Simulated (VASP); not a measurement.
These are PBEsol GGA with spin-orbit coupling, VASP's PBE PAW potentials (set 64) (plane waves; VASP) values and carry that method's errors.

VASP input:

### INCAR
```
# general
SYSTEM       =Li3YSb2
PREC         =Accurate
ENCUT        =400
LREAL        =.FALSE.
LASPH        =.TRUE.

# electronic loop
EDIFF        =1E-6
NELM         =100
ALGO         =Normal
LMAXMIX      =4

# smearing
ISMEAR       =-1
SIGMA        =0.136

# functional
GGA          =PS
GGA_COMPAT   =.FALSE.

# spin
MAGMOM       =18*0.0
LSORBIT      =.TRUE.
LNONCOLLINEAR=.TRUE.

# ions
ISIF         =2

# output
LWAVE        =.FALSE.
LCHARG       =.FALSE.
LORBIT       =11
```

File POSCAR:
```
Li3YSb2
1.0
  4.5314800000   0.0000000000   0.0000000000
 -2.2657400000   3.9243770000   0.0000000000
  0.0000000000   0.0000000000   7.1873900000
Li Y Sb
3 1 2
direct
  0.3333330000   0.6666670000   0.6510100000
  0.6666670000   0.3333330000   0.3489900000
  0.0000000000   0.0000000000   0.5000000000
  0.0000000000   0.0000000000   0.0000000000
  0.3333330000   0.6666670000   0.2492500000
  0.6666670000   0.3333330000   0.7507500000
```

File KPOINTS:
```
Automatic mesh
0
Gamma
6 6 3
0 0 0
```

POTCAR, in this order: Li_sv Y_sv Sb (PBE.64 set). Program: vasp_ncl.

The run wrote:

OSZICAR:
```
       N       E                     dE             d eps       ncg     rms          rms(c)
DAV:   1     0.177158249681E+03    0.17716E+03   -0.11086E+04  1300   0.127E+03
DAV:   2    -0.296235530290E+01   -0.18012E+03   -0.17344E+03  1416   0.338E+02
DAV:   3    -0.249383864119E+02   -0.21976E+02   -0.21513E+02  1840   0.808E+01
DAV:   4    -0.284775107477E+02   -0.35391E+01   -0.35219E+01  2282   0.347E+01
DAV:   5    -0.288648139554E+02   -0.38730E+00   -0.38723E+00  1952   0.818E+00    0.210E+01
DAV:   6    -0.272902320637E+02    0.15746E+01   -0.35582E+00  1528   0.855E+00    0.169E+01
DAV:   7    -0.272472975290E+02    0.42935E-01   -0.21883E+00  2058   0.598E+00    0.101E+01
DAV:   8    -0.272015564804E+02    0.45741E-01   -0.45407E-01  1664   0.285E+00    0.302E+00
DAV:   9    -0.272097811816E+02   -0.82247E-02   -0.84172E-02  1856   0.136E+00    0.117E+00
DAV:  10    -0.272030930735E+02    0.66881E-02   -0.49466E-02  1534   0.923E-01    0.409E-01
DAV:  11    -0.272026697409E+02    0.42333E-03   -0.66752E-03  1758   0.417E-01    0.213E-01
DAV:  12    -0.272026868045E+02   -0.17064E-04   -0.58394E-04  1892   0.129E-01    0.449E-02
DAV:  13    -0.272026737199E+02    0.13085E-04   -0.89977E-05  1738   0.484E-02    0.239E-02
DAV:  14    -0.272026726063E+02    0.11137E-05   -0.14146E-05  1984   0.211E-02    0.285E-02
DAV:  15    -0.272026725604E+02    0.45924E-07   -0.24853E-06  1594   0.103E-02
   1 F= -.27202673E+02 E0= -.27182858E+02  d E =-.396292E-01  mag=    -0.0000     0.0000    -0.0000
```

File OUTCAR:
```
------------------------ aborting loop because EDIFF is reached ----------------------------------------
  FORCE on cell =-STRESS in cart. coord.  units (eV):
  Direction    XX          YY          ZZ          XY          YZ          ZX
  --------------------------------------------------------------------------------------
  Total       -1.9601546     -1.9601548     -2.5367553      0.0000000      0.0000000      0.0000000
  in kB      -24.5707781    -24.5707806    -31.7985389      0.0000000      0.0000000      0.0000000
  external PRESSURE =     -26.9800326 kB  Pullay stress =       0.0000000 kB
  volume of cell :      127.82
      direct lattice vectors                 reciprocal lattice vectors
     4.531480000  0.000000000  0.000000000     0.220678454  0.127408758  0.000000000
    -2.265740000  3.924377000  0.000000000     0.000000000  0.254817516  0.000000000
     0.000000000  0.000000000  7.187390000     0.000000000  0.000000000  0.139132564
 POSITION                                       TOTAL-FORCE (eV/Angst)
 -----------------------------------------------------------------------------------
     -0.00000      2.61625      4.67906         0.000000      0.000000      0.008319
      2.26574      1.30812      2.50833        -0.000000     -0.000000     -0.008319
      0.00000      0.00000      3.59369        -0.000000      0.000000     -0.000000
      0.00000      0.00000      0.00000        -0.000000      0.000000     -0.000000
     -0.00000      2.61625      1.79146         0.000000      0.000000     -0.131284
      2.26574      1.30812      5.39593        -0.000000      0.000000      0.131284
 -----------------------------------------------------------------------------------
    total drift:                                0.000000      0.000000      0.000000
  FREE ENERGIE OF THE ION-ELECTRON SYSTEM (eV)
  ---------------------------------------------------
  free  energy   TOTEN  =       -27.2026725604 eV

  energy  without entropy=      -27.1630433747  energy(sigma->0) =      -27.18285797

 total charge

# of ion       s       p       d       f       tot
--------------------------------------------------
    1        2.020   0.072   0.000   0.000   2.093
    2        2.020   0.072   0.000   0.000   2.093
    3        2.011   0.048   0.000   0.000   2.059
    4        2.167   6.280   0.892   0.024   9.362
    5        1.107   1.430   0.010   0.000   2.547
    6        1.107   1.430   0.010   0.000   2.547
--------------------------------------------------
tot         10.432   9.333   0.912   0.024  20.702

 magnetization (x)

# of ion       s       p       d       f       tot
--------------------------------------------------
    1        0.000   0.000   0.000   0.000   0.000
    2        0.000   0.000   0.000   0.000   0.000
    3        0.000  -0.000   0.000   0.000   0.000
    4        0.000  -0.000   0.000   0.000  -0.000
    5       -0.000  -0.000  -0.000   0.000  -0.000
    6       -0.000  -0.000   0.000   0.000  -0.000
--------------------------------------------------
tot         -0.000  -0.000  -0.000   0.000  -0.000

 magnetization (y)

# of ion       s       p       d       f       tot
--------------------------------------------------
    1        0.000   0.000   0.000   0.000   0.000
    2        0.000   0.000   0.000   0.000   0.000
    3        0.000   0.000   0.000   0.000   0.000
    4       -0.000   0.000   0.000   0.000  -0.000
    5        0.000   0.000  -0.000   0.000   0.000
    6        0.000   0.000  -0.000   0.000   0.000
--------------------------------------------------
tot          0.000   0.000  -0.000   0.000   0.000

 magnetization (z)

# of ion       s       p       d       f       tot
--------------------------------------------------
    1        0.000   0.000   0.000   0.000   0.000
    2        0.000   0.000   0.000   0.000   0.000
    3        0.000   0.000   0.000   0.000   0.000
    4        0.000   0.000   0.000  -0.000   0.000
    5        0.000   0.000   0.000   0.000   0.000
    6        0.000   0.000   0.000   0.000   0.000
--------------------------------------------------
tot          0.000   0.000   0.000  -0.000   0.000

 Ion:    1  E_soc:     -0.0000019

 Ion:    2  E_soc:     -0.0000019

 Ion:    3  E_soc:     -0.0000012

 Ion:    4  E_soc:     -0.0993432

 Ion:    5  E_soc:     -0.1243107

 Ion:    6  E_soc:     -0.1243107
```
(Selected blocks of OUTCAR.)

### OUTCAR
```
 val. band max:        4.6824870777   @ k =   0.1667   0.0000   0.0000

 cond. band min:       4.9497222530   @ k =   0.0000   0.0000   0.0000


 Fermi energy:         4.8526615289

 k-point     1 :       0.0000    0.0000    0.0000
  band No.  band energies     occupation
      1     -41.5034      1.00000
      2     -41.5034      1.00000
      3     -40.8399      1.00000
      4     -40.8399      1.00000
      5     -40.8371      1.00000
      6     -40.8371      1.00000
      7     -38.4148      1.00000
      8     -38.4148      1.00000
      9     -19.3476      1.00000
     10     -19.3476      1.00000
     11     -17.9527      1.00000
     12     -17.9527      1.00000
     13     -17.9267      1.00000
     14     -17.9267      1.00000
     15      -5.0642      1.00000
     16      -5.0642      1.00000
     17      -3.9488      1.00000
     18      -3.9488      1.00000
     19       0.5195      1.00000
     20       0.5195      1.00000
     21       2.9564      1.00000
     22       2.9564      1.00000
     23       3.2278      0.99999
     24       3.2278      0.99999
     25       4.3556      0.97479
     26       4.3556      0.97479
     27       4.9497      0.32879
     28       4.9497      0.32879
     29       5.2448      0.05297
     30       5.2448      0.05297
     31       5.8924      0.00048
     32       5.8924      0.00048
     33       6.0398      0.00016
     34       6.0398      0.00016
     35       6.0423      0.00016
     36       6.0423      0.00016
     37       7.3264      0.00000
     38       7.3417      0.00000

 k-point     2 :       0.1667    0.0000    0.0000
  band No.  band energies     occupation
      1     -41.5032      1.00000
      2     -41.5032      1.00000
      3     -40.8398      1.00000
      4     -40.8398      1.00000
      5     -40.8371      1.00000
      6     -40.8371      1.00000
      7     -38.4143      1.00000
      8     -38.4143      1.00000
      9     -19.3510      1.00000
     10     -19.3510      1.00000
...
```

At this cut-off the stress carries a Pulay error, which pulls relaxed volumes low.

The structure comes from a computed database's Li3YSb2 entry (P-3m1); how it stands against other phases isn't given here. The cell was not relaxed at this level. The run is metallic: the band edges printed in OUTCAR are only the sampled levels nearest the Fermi energy, not the edges of a gap. At Γ just 26 bands lie below the Fermi energy, while the cell's 30 electrons would fill 30 bands in an insulator. The run is one of a series of settings (GGA_COMPAT = .FALSE., LNONCOLLINEAR = .TRUE., LSORBIT = .TRUE., MAGMOM = 0.0 0.0 0.0 0.0 0.0 0.0 0.0 0.0 0.0 0.0 0.0 0.0 0.0 0.0 0.0 0.0 0.0 0.0, program vasp_ncl against the base run), some of them coarse on purpose.
